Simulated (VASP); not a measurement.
These are PBE GGA, VASP's PBE PAW potentials (set 64) (plane waves; VASP) values and carry that method's errors.

A VASP calculation is set up with these files.

File QPOINTS (coordinates in units of 2π/Å, which suit a POSCAR with scale factor 1; for the POSCAR below, multiply them by its scale factor):
```
k-points along high-symmetry lines
13
Line-mode
Cartesian
  0.000000   0.000000   0.000000 ! GAMMA
  0.000000   0.303289   0.000000 ! H

  0.000000   0.303289   0.000000 ! H
  0.151645   0.151645   0.000000 ! N

  0.151645   0.151645   0.000000 ! N
  0.000000   0.000000   0.000000 ! GAMMA

  0.000000   0.000000   0.000000 ! GAMMA
  0.151645   0.151645   0.151645 ! P

  0.151645   0.151645   0.151645 ! P
  0.000000   0.303289   0.000000 ! H

  0.151645   0.151645   0.151645 ! P
  0.151645   0.151645   0.000000 ! N
```

**KPOINTS**
```
Automatic mesh
0
Gamma
3 3 3
0 0 0
```

**POSCAR**
```
Ta
6.5943640
 -1.0000000314   1.0000000314   1.0000000314
  1.0000000314  -1.0000000314   1.0000000314
  1.0000000314   1.0000000314  -1.0000000314
Ta
64
Cartesian
  0.0000000000   0.0000000000   0.0000000000
  0.2500000078   0.2500000078  -0.2500000078
  0.5000000157   0.5000000157  -0.5000000157
  0.7500000235   0.7500000235  -0.7500000235
  0.2500000078  -0.2500000078   0.2500000078
  0.5000000157   0.0000000000   0.0000000000
  0.7500000235   0.2500000078  -0.2500000078
  1.0000000314   0.5000000157  -0.5000000157
  0.5000000157  -0.5000000157   0.5000000157
  0.7500000235  -0.2500000078   0.2500000078
  1.0000000314   0.0000000000   0.0000000000
  1.2500000392   0.2500000078  -0.2500000078
  0.7500000235  -0.7500000235   0.7500000235
  1.0000000314  -0.5000000157   0.5000000157
  1.2500000392  -0.2500000078   0.2500000078
  1.5000000470   0.0000000000  -0.0000000000
 -0.2500000078   0.2500000078   0.2500000078
  0.0000000000   0.5000000157   0.0000000000
  0.2500000078   0.7500000235  -0.2500000078
  0.5000000157   1.0000000314  -0.5000000157
  0.0000000000   0.0000000000   0.5000000157
  0.2500000078   0.2500000078   0.2500000078
  0.5000000157   0.5000000157   0.0000000000
  0.7500000235   0.7500000235  -0.2500000078
  0.2500000078  -0.2500000078   0.7500000235
  0.5000000157   0.0000000000   0.5000000157
  0.7500000235   0.2500000078   0.2500000078
  1.0000000314   0.5000000157  -0.0000000000
  0.5000000157  -0.5000000157   1.0000000314
  0.7500000235  -0.2500000078   0.7500000235
  1.0000000314   0.0000000000   0.5000000157
  1.2500000392   0.2500000078   0.2500000078
 -0.5000000157   0.5000000157   0.5000000157
 -0.2500000078   0.7500000235   0.2500000078
  0.0000000000   1.0000000314   0.0000000000
  0.2500000078   1.2500000392  -0.2500000078
 -0.2500000078   0.2500000078   0.7500000235
  0.0000000000   0.5000000157   0.5000000157
  0.2500000078   0.7500000235   0.2500000078
  0.5000000157   1.0000000314  -0.0000000000
  0.0000000000   0.0000000000   1.0000000314
  0.2500000078   0.2500000078   0.7500000235
  0.5000000157   0.5000000157   0.5000000157
  0.7500000235   0.7500000235   0.2500000078
  0.2500000078  -0.2500000078   1.2500000392
  0.5000000157   0.0000000000   1.0000000314
  0.7500000235   0.2500000078   0.7500000235
  1.0000000314   0.5000000157   0.5000000157
 -0.7500000235   0.7500000235   0.7500000235
 -0.5000000157   1.0000000314   0.5000000157
 -0.2500000078   1.2500000392   0.2500000078
  0.0000000000   1.5000000470  -0.0000000000
 -0.5000000157   0.5000000157   1.0000000314
 -0.2500000078   0.7500000235   0.7500000235
  0.0000000000   1.0000000314   0.5000000157
  0.2500000078   1.2500000392   0.2500000078
 -0.2500000078   0.2500000078   1.2500000392
  0.0000000000   0.5000000157   1.0000000314
  0.2500000078   0.7500000235   0.7500000235
  0.5000000157   1.0000000314   0.5000000157
  0.0000000000  -0.0000000000   1.5000000470
  0.2500000078   0.2500000078   1.2500000392
  0.5000000157   0.5000000157   1.0000000314
  0.7500000235   0.7500000235   0.7500000235
```

**INCAR**
```
# general
SYSTEM          =Ta
PREC            =Accurate
ENCUT           =400
LREAL           =.False.
LASPH           =.True.

# electronic loop
EDIFF           =1E-7
NELM            =100
ALGO            =Normal
LMAXMIX         =6

# smearing
ISMEAR          =1
SIGMA           =0.1

# functional
GGA             =PE

# ions
IBRION          =6
NSW             =1
ISIF            =2
POTIM           =0.015
NFREE           =2

# output
LWAVE           =.False.
LCHARG          =.False.

# other
LPHON_DISPERSION=.True.
```

POTCAR, in this order: Ta_pv (PBE.64 set). Program: vasp_std.

Output

File OSZICAR:
```
       N       E                     dE             d eps       ncg     rms          rms(c)
DAV:   1     0.724975829836E+04    0.72498E+04   -0.33262E+05  3400   0.146E+03
DAV:   2    -0.298884774128E+03   -0.75486E+04   -0.73256E+04  3416   0.488E+02
DAV:   3    -0.760267095598E+03   -0.46138E+03   -0.42784E+03  4224   0.102E+02
DAV:   4    -0.782910597773E+03   -0.22644E+02   -0.21134E+02  3912   0.178E+01
DAV:   5    -0.783962810190E+03   -0.10522E+01   -0.10433E+01  4272   0.321E+00    0.109E+02
DAV:   6    -0.761705166153E+03    0.22258E+02   -0.25809E+01  3736   0.105E+01    0.542E+01
DAV:   7    -0.755264174605E+03    0.64410E+01   -0.22224E+01  3792   0.920E+00    0.289E+00
DAV:   8    -0.755201944526E+03    0.62230E-01   -0.63878E-01  3912   0.153E+00    0.821E-01
DAV:   9    -0.755201820197E+03    0.12433E-03   -0.20291E-02  4008   0.240E-01    0.266E-01
DAV:  10    -0.755201473277E+03    0.34692E-03   -0.15257E-03  4016   0.813E-02    0.117E-01
DAV:  11    -0.755201450962E+03    0.22315E-04   -0.13188E-04  3832   0.235E-02    0.618E-03
DAV:  12    -0.755201445695E+03    0.52666E-05   -0.48222E-06  4256   0.367E-03    0.600E-03
DAV:  13    -0.755201448407E+03   -0.27119E-05   -0.35077E-07  2752   0.125E-03    0.647E-04
DAV:  14    -0.755201448201E+03    0.20649E-06   -0.19904E-08  2128   0.274E-04    0.279E-04
DAV:  15    -0.755201448246E+03   -0.45184E-07   -0.56744E-09  2064   0.130E-04
   1 F= -.75520145E+03 E0= -.75518119E+03  d E =-.607710E-01
 Found     1 degrees of freedom:
       N       E                     dE             d eps       ncg     rms          rms(c)
DAV:   1    -0.755195309401E+03    0.61388E-02   -0.95652E-01  5228   0.192E+00    0.165E-01
DAV:   2    -0.755200529908E+03   -0.52205E-02   -0.57841E-02  5336   0.473E-01    0.934E-02
DAV:   3    -0.755200457107E+03    0.72800E-04   -0.22607E-03  6260   0.132E-01    0.730E-02
DAV:   4    -0.755200394902E+03    0.62206E-04   -0.30082E-04  5792   0.506E-02    0.377E-02
DAV:   5    -0.755200395096E+03   -0.19418E-06   -0.10238E-04  5924   0.249E-02    0.194E-02
DAV:   6    -0.755200393172E+03    0.19236E-05   -0.26802E-05  5928   0.149E-02    0.940E-03
DAV:   7    -0.755200393226E+03   -0.53464E-07   -0.55394E-06  6200   0.633E-03    0.437E-03
DAV:   8    -0.755200393006E+03    0.21963E-06   -0.18087E-06  6160   0.392E-03    0.159E-03
DAV:   9    -0.755200392982E+03    0.23530E-07   -0.35584E-07  4536   0.179E-03
   2 F= -.75520039E+03 E0= -.75518012E+03  d E =-.608178E-01
       N       E                     dE             d eps       ncg     rms          rms(c)
DAV:   1    -0.755184708459E+03    0.15685E-01   -0.29768E+00  5116   0.303E+00    0.314E-01
DAV:   2    -0.755201040934E+03   -0.16332E-01   -0.18183E-01  5254   0.845E-01    0.183E-01
DAV:   3    -0.755200579323E+03    0.46161E-03   -0.79336E-03  6170   0.256E-01    0.140E-01
DAV:   4    -0.755200408198E+03    0.17112E-03   -0.11889E-03  5792   0.986E-02    0.717E-02
DAV:   5    -0.755200398045E+03    0.10153E-04   -0.35739E-04  5992   0.512E-02    0.348E-02
DAV:   6    -0.755200393872E+03    0.41734E-05   -0.82453E-05  5872   0.249E-02    0.169E-02
DAV:   7    -0.755200393493E+03    0.37839E-06   -0.18847E-05  6184   0.121E-02    0.779E-03
DAV:   8    -0.755200393127E+03    0.36614E-06   -0.51673E-06  6168   0.662E-03    0.314E-03
DAV:   9    -0.755200393008E+03    0.11919E-06   -0.12779E-06  5528   0.349E-03    0.184E-03
DAV:  10    -0.755200392976E+03    0.31956E-07   -0.36928E-07  4568   0.189E-03
   3 F= -.75520039E+03 E0= -.75518012E+03  d E =-.608177E-01
```

**OUTCAR**
```
------------------------ aborting loop because EDIFF is reached ----------------------------------------
  FORCE on cell =-STRESS in cart. coord.  units (eV):
  Direction    XX          YY          ZZ          XY          YZ          ZX
  --------------------------------------------------------------------------------------
  Total       20.9481299     20.9498974     20.9498974      0.0000000      0.0000000      0.0000000
  in kB       29.2601846     29.2626533     29.2626533      0.0000000      0.0000000      0.0000000
  external PRESSURE =      29.2618304 kB  Pullay stress =       0.0000000 kB
  volume of cell :     1147.04
      direct lattice vectors                 reciprocal lattice vectors
    -6.594364207  6.594364207  6.594364207     0.000000000  0.075822321  0.075822321
     6.594364207 -6.594364207  6.594364207     0.075822321  0.000000000  0.075822321
     6.594364207  6.594364207 -6.594364207     0.075822321  0.075822321  0.000000000
 POSITION                                       TOTAL-FORCE (eV/Angst)
 -----------------------------------------------------------------------------------
     -0.01500      0.00000      0.00000         0.141097      0.000000      0.000000
      1.64859      1.64859     -1.64859        -0.015179     -0.010466      0.010466
      3.29718      3.29718     -3.29718         0.002238      0.003626     -0.003626
      4.94577      4.94577     -4.94577        -0.015611     -0.011375      0.011375
      1.64859     -1.64859      1.64859        -0.015179      0.010466     -0.010466
      3.29718      0.00000      0.00000        -0.007931      0.000000      0.000000
      4.94577      1.64859     -1.64859        -0.005010     -0.001240      0.001240
      6.59436      3.29718     -3.29718         0.007487      0.000006     -0.000006
      3.29718     -3.29718      3.29718         0.002238     -0.003626      0.003626
      4.94577     -1.64859      1.64859        -0.005010      0.001240     -0.001240
      6.59436      0.00000      0.00000         0.012395      0.000000      0.000000
      8.24296      1.64859     -1.64859        -0.005125      0.001211     -0.001211
      4.94577     -4.94577      4.94577        -0.015611      0.011375     -0.011375
      6.59436     -3.29718      3.29718         0.007487     -0.000006      0.000006
      8.24296     -1.64859      1.64859        -0.005125     -0.001211      0.001211
      9.89155      0.00000      0.00000        -0.008681      0.000000      0.000000
     -1.64859      1.64859      1.64859        -0.015611      0.011375      0.011375
      0.00000      3.29718      0.00000        -0.000309     -0.000036      0.000000
      1.64859      4.94577     -1.64859         0.000823     -0.001156     -0.000407
      3.29718      6.59436     -3.29718        -0.002354      0.000000      0.002151
      0.00000      0.00000      3.29718        -0.000309      0.000000     -0.000036
      1.64859      1.64859      1.64859        -0.015179     -0.010466     -0.010466
      3.29718      3.29718      0.00000        -0.002211     -0.002041      0.000000
      4.94577      4.94577     -1.64859         0.000845      0.000526      0.001301
      1.64859     -1.64859      4.94577         0.000823     -0.000407     -0.001156
      3.29718      0.00000      3.29718        -0.002211      0.000000     -0.002041
      4.94577      1.64859      1.64859        -0.005010     -0.001240     -0.001240
      6.59436      3.29718      0.00000        -0.000442     -0.000022      0.000000
      3.29718     -3.29718      6.59436        -0.002354      0.002151      0.000000
      4.94577     -1.64859      4.94577         0.000845      0.001301      0.000526
      6.59436      0.00000      3.29718        -0.000442      0.000000     -0.000022
      8.24296      1.64859      1.64859        -0.005125      0.001211      0.001211
     -3.29718      3.29718      3.29718         0.002238     -0.003626     -0.003626
     -1.64859      4.94577      1.64859         0.000845      0.001301     -0.000526
      0.00000      6.59436      0.00000         0.001039      0.000000      0.000000
      1.64859      8.24296     -1.64859         0.000823      0.001156     -0.000407
     -1.64859      1.64859      4.94577         0.000845     -0.000526      0.001301
      0.00000      3.29718      3.29718         0.007487     -0.000006     -0.000006
      1.64859      4.94577      1.64859         0.000823     -0.001156      0.000407
      3.29718      6.59436      0.00000        -0.003120      0.000000      0.000000
      0.00000      0.00000      6.59436         0.001039      0.000000      0.000000
      1.64859      1.64859      4.94577         0.000823      0.000407     -0.001156
      3.29718      3.29718      3.29718         0.002238      0.003626      0.003626
      4.94577      4.94577      1.64859         0.000845      0.000526     -0.001301
      1.64859     -1.64859      8.24296         0.000823     -0.000407      0.001156
      3.29718      0.00000      6.59436        -0.003120      0.000000      0.000000
      4.94577      1.64859      4.94577         0.000845     -0.001301      0.000526
      6.59436      3.29718      3.29718         0.007487      0.000006      0.000006
     -4.94577      4.94577      4.94577        -0.015179      0.010466      0.010466
     -3.29718      6.59436      3.29718        -0.002211      0.000000      0.002041
     -1.64859      8.24296      1.64859         0.000845     -0.001301     -0.000526
      0.00000      9.89155      0.00000        -0.000309      0.000036      0.000000
     -3.29718      3.29718      6.59436        -0.002211      0.002041      0.000000
     -1.64859      4.94577      4.94577        -0.005010      0.001240      0.001240
      0.00000      6.59436      3.29718        -0.000442      0.000000      0.000022
      1.64859      8.24296      1.64859         0.000823      0.001156      0.000407
     -1.64859      1.64859      8.24296         0.000845     -0.000526     -0.001301
      0.00000      3.29718      6.59436        -0.000442      0.000022      0.000000
      1.64859      4.94577      4.94577        -0.005125     -0.001211     -0.001211
      3.29718      6.59436      3.29718        -0.002354      0.000000     -0.002151
      0.00000      0.00000      9.89155        -0.000309      0.000000      0.000036
      1.64859      1.64859      8.24296         0.000823      0.000407      0.001156
      3.29718      3.29718      6.59436        -0.002354     -0.002151      0.000000
      4.94577      4.94577      4.94577        -0.015611     -0.011375     -0.011375
 -----------------------------------------------------------------------------------
    total drift:                                0.000287      0.000000      0.000000
  FREE ENERGIE OF THE ION-ELECTRON SYSTEM (eV)
  ---------------------------------------------------
  free  energy   TOTEN  =      -755.2003929761 eV

  energy  without entropy=     -755.1395753053  energy(sigma->0) =     -755.18012042
```
(Selected blocks of OUTCAR.)

The cell is a 4×4×4 supercell of bcc Ta, held slightly compressed as one point of a series of phonons against volume, hence the pressure of about 29 kB.
